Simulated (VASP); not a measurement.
Computed with PBE GGA, VASP's PBE PAW potentials (set 64) (plane waves; VASP).

VASP input:

### KPOINTS
```
Automatic mesh
0
Gamma
3 6 6
0 0 0
```

File POSCAR:
```
PbSe
1
    0.0000000000     6.1253960000     6.1253960000
    3.0626980000     0.0000000000     3.0626980000
    3.0626980000     3.0626980000     0.0000000000
Pb Se
2 2
Direct
  0.0000000000   0.0000000000   0.0000000000
  0.5000000000   0.0000000000   0.0000000000
  0.2500000000   0.5000000000   0.5000000000
  0.7500000000   0.5000000000   0.5000000000
```

### INCAR
```
SYSTEM = PbSe
PREC = Accurate
ENCUT = 300
EDIFF = 1E-6
NELM = 100
ALGO = Normal
LREAL = .FALSE.
LASPH = .TRUE.
ISMEAR = 0
SIGMA = 0.01
GGA = PE
LMAXMIX = 4
LWAVE = .FALSE.
LCHARG = .FALSE.
ISIF = 2
```

POTCAR, in this order: Pb_d Se (PBE.64 set). Program: vasp_std.

Task: What will the output report for the number of irreducible k-points (NKPTS), largest plane-wave count, number of space-group operations, FFT grid (NGX, NGY, NGZ)?

Result: 
```
Quantity                                      Result
--------------------------------------  ------------
number of irreducible k-points (NKPTS)            16
largest plane-wave count                        1392
number of space-group operations                  12
FFT grid (NGX, NGY, NGZ)                50 × 24 × 24
```

The structure comes from a computed database's PbSe entry; how it stands against other phases isn't given here. The cell was not relaxed at this level. The run is one of a series of settings (here a 2×1×1 supercell of the primitive rock-salt cell, with the base run's 6×6×6 Γ-centred mesh divided to match, 3×6×6), some of them coarse on purpose.
